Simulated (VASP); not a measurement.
OSZICAR of a VASP run on GaS (space group P6_3/mmc):

### OSZICAR
```
       N       E                     dE             d eps       ncg     rms          rms(c)
DAV:   1    -0.174680972506E+04   -0.17468E+04   -0.27607E+04   500   0.199E+03
DAV:   2    -0.233104178458E+04   -0.58423E+03   -0.56943E+03   506   0.540E+02
DAV:   3    -0.242451104772E+04   -0.93469E+02   -0.90660E+02   556   0.153E+02
DAV:   4    -0.243000104901E+04   -0.54900E+01   -0.54460E+01   551   0.391E+01
DAV:   5    -0.410001045129E+02    0.23890E+04   -0.18115E+01   623   0.478E+01    0.137E+01
DAV:   6    -0.399522328164E+02    0.10479E+01   -0.43903E+00   506   0.144E+01    0.843E+00
DAV:   7    -0.399650239224E+02   -0.12791E-01   -0.18560E+00   628   0.549E+00    0.870E+00
DAV:   8    -0.399528918437E+02    0.12132E-01   -0.12203E-01   559   0.183E+00    0.645E+00
DAV:   9    -0.399355379625E+02    0.17354E-01   -0.31639E-02   604   0.115E+00    0.390E+00
DAV:  10    -0.399317828886E+02    0.37551E-02   -0.11475E-02   543   0.778E-01    0.217E+00
DAV:  11    -0.399307440917E+02    0.10388E-02   -0.22955E-03   612   0.600E-01    0.117E+00
DAV:  12    -0.399304478910E+02    0.29620E-03   -0.83268E-04   588   0.384E-01    0.623E-01
DAV:  13    -0.399304247604E+02    0.23131E-04   -0.38907E-04   564   0.208E-01    0.335E-01
DAV:  14    -0.399304473180E+02   -0.22558E-04   -0.12353E-04   535   0.166E-01    0.184E-01
DAV:  15    -0.399304682139E+02   -0.20896E-04   -0.51244E-05   532   0.988E-02    0.971E-02
DAV:  16    -0.399304824678E+02   -0.14254E-04   -0.24531E-05   532   0.652E-02    0.489E-02
DAV:  17    -0.399304906823E+02   -0.82144E-05   -0.98618E-06   524   0.509E-02    0.243E-02
DAV:  18    -0.399304950834E+02   -0.44012E-05   -0.47636E-06   516   0.296E-02    0.116E-02
DAV:  19    -0.399304973023E+02   -0.22189E-05   -0.19031E-06   356   0.222E-02    0.629E-03
DAV:  20    -0.399304984385E+02   -0.11362E-05   -0.89448E-07   324   0.140E-02    0.376E-03
DAV:  21    -0.399304990067E+02   -0.56817E-06   -0.58956E-07   300   0.108E-02
   1 F= -.39930499E+02 E0= -.39930499E+02  d E =-.241173E-10
```

Task: Which electronic solver shows in the log?

Result: It is blocked Davidson (ALGO = Normal, or the opening steps of other solvers). The INCAR had ALGO = Normal.

Task: Did the electronic loop converge?

Result: The calculation finished and met its thresholds. It stopped with EDIFF = 1E-6, NELM = 100 (HSE06 screened hybrid, plane waves, VASP's PBE PAW potentials (set 64)).

The structure comes from a computed database's GaS entry; how it stands against other phases isn't given here. The cell was scaled from that entry and is compressed, and it was not relaxed at this level, so the energy isn't that of the equilibrium crystal.
